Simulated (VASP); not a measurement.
Computed with optB86b-vdW, VASP's PBE PAW potentials (set 64) (plane waves; VASP).

VASP input:

### POSCAR
```
Cs
1.0
 -2.9680552081   2.9680552081   2.9680552081
  2.9680552081  -2.9680552081   2.9680552081
  2.9680552081   2.9680552081  -2.9680552081
Cs
1
Cart
  0.0000000000   0.0000000000   0.0000000000
```

KPOINTS:
```
k-points along high-symmetry lines
15
Line-mode
Reciprocal
  0.000000   0.000000   0.000000 ! GAMMA
  0.500000  -0.500000   0.500000 ! H

  0.500000  -0.500000   0.500000 ! H
 -0.000000   0.000000   0.500000 ! N

 -0.000000   0.000000   0.500000 ! N
  0.000000   0.000000   0.000000 ! GAMMA

  0.000000   0.000000   0.000000 ! GAMMA
  0.250000   0.250000   0.250000 ! P

  0.250000   0.250000   0.250000 ! P
  0.500000  -0.500000   0.500000 ! H

  0.250000   0.250000   0.250000 ! P
 -0.000000   0.000000   0.500000 ! N
```

### INCAR
```
PREC = Accurate
LREAL = .FALSE.
EDIFF = 1E-7   ! SCF stop (eV)
ICHARG = 11
PARAM2 = 1.0
LUSE_VDW = .TRUE.
SIGMA = 0.05   ! width (eV)
NELM = 100
PARAM1 = 0.1234
LASPH = .TRUE.
ALGO = Normal   ! blocked Davidson
LMAXMIX = 4   ! l cut-off of mixed one-centre charges
LWAVE = .FALSE.
ISMEAR = 0   ! Gaussian
LORBIT = 11   ! lm-projected
GGA = MK
LCHARG = .FALSE.
AGGAC = 0.0
ENCUT = 520
SYSTEM = Cs
```

POTCAR, in this order: Cs_sv (PBE.64 set). Program: vasp_std. Read from the step before: CHGCAR.

The run wrote:

File OSZICAR:
```
       N       E                     dE             d eps       ncg     rms          rms(c)
DAV:   1     0.580385296807E+02    0.58039E+02   -0.30905E+03  1440   0.792E+02
DAV:   2     0.633225442314E+01   -0.51706E+02   -0.50542E+02  1984   0.123E+02
DAV:   3     0.187876426479E+01   -0.44535E+01   -0.44529E+01  1464   0.456E+01
DAV:   4     0.182555933448E+01   -0.53205E-01   -0.53204E-01  2616   0.604E+00
DAV:   5     0.182551215785E+01   -0.47177E-04   -0.47177E-04  1888   0.110E-01
DAV:   6     0.182551212797E+01   -0.29888E-07   -0.29819E-07  2528   0.331E-03
   1 F= 0.18255121E+01 E0= 0.18259738E+01  d E =-.923261E-03
```

OUTCAR:
```
 val. band max:        0.7898298122   @ k =   0.3214  -0.3214   0.3214

 cond. band min:       0.8267206070   @ k =   0.0893   0.0893   0.4107



 k-point     1 :       0.0000    0.0000    0.0000
  band No.  band energies     occupation
      1     -23.1889      2.00000
      2      -9.8951      2.00000
      3      -9.8951      2.00000
      4      -9.8951      2.00000
      5      -1.1473      2.00000
      6       3.1658      0.00000
      7       3.1658      0.00000
      8       3.1658      0.00000

 k-point     2 :       0.0357   -0.0357    0.0357
  band No.  band energies     occupation
      1     -23.1887      2.00000
      2      -9.8985      2.00000
      3      -9.8967      2.00000
      4      -9.8967      2.00000
      5      -1.1158      2.00000
      6       3.1447      0.00000
      7       3.1447      0.00000
      8       3.1830      0.00000

 k-point     3 :       0.0714   -0.0714    0.0714
  band No.  band energies     occupation
      1     -23.1879      2.00000
      2      -9.9084      2.00000
      3      -9.9013      2.00000
      4      -9.9013      2.00000
      5      -1.0224      2.00000
      6       3.0899      0.00000
      7       3.0899      0.00000
      8       3.2344      0.00000

 k-point     4 :       0.1071   -0.1071    0.1071
  band No.  band energies     occupation
      1     -23.1867      2.00000
      2      -9.9233      2.00000
      3      -9.9089      2.00000
      4      -9.9089      2.00000
      5      -0.8703      2.00000
      6       3.0210      0.00000
      7       3.0210      0.00000
      8       3.3201      0.00000

 k-point     5 :       0.1429   -0.1429    0.1429
  band No.  band energies     occupation
      1     -23.1851      2.00000
      2      -9.9416      2.00000
      3      -9.9191      2.00000
      4      -9.9191      2.00000
      5      -0.6651      2.00000
      6       2.9584      0.00000
      7       2.9584      0.00000
      8       3.0595      0.00000
...
```

The density is held fixed in this step, so its total energy and stress have no physical meaning. Unless said otherwise, spin-orbit coupling is left out, though it shifts the bands of the heavy elements here.

The crystal is Cs in the bcc structure, a metal: band 5 crosses the Fermi level, and the space between the printed "val. band max" and "cond. band min" comes only from the spacing of the k-points on the path, so it is no band gap. It was relaxed first, which changed the volume by -8 %.
